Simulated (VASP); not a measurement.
# CSbHSeO: screened Coulomb integrals of an active space by constrained RPA

CSbHSeO, molecule in box, 5 atoms in the cell. PBE, constrained RPA for the effective Coulomb interaction; PAW potentials O_GW, C_GW, Se_GW, Sb_d_GW, H_GW (PBE set).

Room added around the molecule (Å): 8; Target states: HOMO-1 to LUMO+1; Empty bands asked for: 349; Cutoff of the response function (eV): 80.

## Input

INCAR.step1:
```
ENCUT = 420 ; PREC = Accurate
ISMEAR = -1 ; SIGMA = 0.02
LASPH = True ; EDIFF = 1E-7
GGA = PE ; ALGO = Normal
NELM = 150 ; LWAVE = True
LCHARG = False
```

INCAR.step2, as INCAR.step1 but for:
```
- NELM = 150
+ NELM = 40
+ NELMIN = 12
+ NBANDS = 365
+ LOPTICS = True
```

INCAR.step3:
```
SYSTEM = SbHCSeO
ENCUT = 420
PREC = Accurate
ISMEAR = -1
SIGMA = 0.02
LASPH = .True.
GGA = PE
ALGO = CRPA
NBANDS = 368
ENCUTGW = 80
PRECFOCK = Fast
LOCALIZED_BASIS = BLOCH
LWAVE = .False.
LCHARG = .False.
NCRPA_BANDS = 15 16 17 18
NTARGET_STATES = 15 16 17 18
```

KPOINTS:
```
k-points
0
Gamma
  1 1 1
```

POSCAR:
```
SbHCSeO
1.0
   10.5200000000      0.0000000000      0.0000000000
    0.0000000000     11.1300000000      0.0000000000
    0.0000000000      0.0000000000      9.9100000000
O C Se Sb H
1 1 1 1 1
Direct
    0.6196150200      0.3592767300      0.5965489400
    0.5483982900      0.4361051200      0.5663370400
    0.3803849800      0.4477133900      0.4940262300
    0.5218964000      0.6323135600      0.5584561100
    0.5942157900      0.6407232700      0.4034510600
```

Commands (each step's output is kept before the next begins):
```
cat potpaw_PBE.64/O_GW/POTCAR potpaw_PBE.64/C_GW/POTCAR potpaw_PBE.64/Se_GW/POTCAR potpaw_PBE.64/Sb_d_GW/POTCAR potpaw_PBE.64/H_GW/POTCAR > POTCAR
cp INCAR.step1 INCAR
mpirun -np 4 vasp_std > vasp.out
cp INCAR.step2 INCAR
mpirun -np 4 vasp_std > vasp.out
cp INCAR.step3 INCAR
mpirun -np 4 vasp_std > vasp.out
```

## Result

- Screened Coulomb integral, mean over all pairs of target states (eV): 5.79
- Bare Coulomb integral, mean over all pairs (eV): 7.21
- Screened exchange between different states, mean (eV): 0.23
- Bare exchange between different states, mean (eV): 0.43

Target levels:

| Band | Energy (eV) | Occupation |
|---|---|---|
| 15 | -5.71 | 1.00 |
| 16 | -5.07 | 1.00 |
| 17 | -2.59 | 0.00 |
| 18 | -1.75 | 0.00 |

Screened density-density integrals (eV):

| Band | 15 | 16 | 17 | 18 |
|---|---|---|---|---|
| 15 | 6.59 | 5.62 | 5.51 | 5.71 |
| 16 | 5.62 | 6.46 | 5.51 | 5.96 |
| 17 | 5.51 | 5.51 | 5.90 | 5.23 |
| 18 | 5.71 | 5.96 | 5.23 | 6.52 |

Screened exchange integrals (eV):

| Band | 15 | 16 | 17 | 18 |
|---|---|---|---|---|
| 15 | 6.59 | 0.15 | 0.18 | 0.44 |
| 16 | 0.15 | 6.46 | 0.28 | 0.21 |
| 17 | 0.18 | 0.28 | 5.90 | 0.09 |
| 18 | 0.44 | 0.21 | 0.09 | 6.52 |

Bare density-density integrals (eV):

| Band | 15 | 16 | 17 | 18 |
|---|---|---|---|---|
| 15 | 8.84 | 6.76 | 6.65 | 6.98 |
| 16 | 6.76 | 8.42 | 6.48 | 7.91 |
| 17 | 6.65 | 6.48 | 7.23 | 6.08 |
| 18 | 6.98 | 7.91 | 6.08 | 9.14 |

VASP 6.6.1 took 254 s on 4 cores (Intel Xeon Platinum 8259CL @ 2.50GHz (Skylake/Cascade Lake)), a shared host.
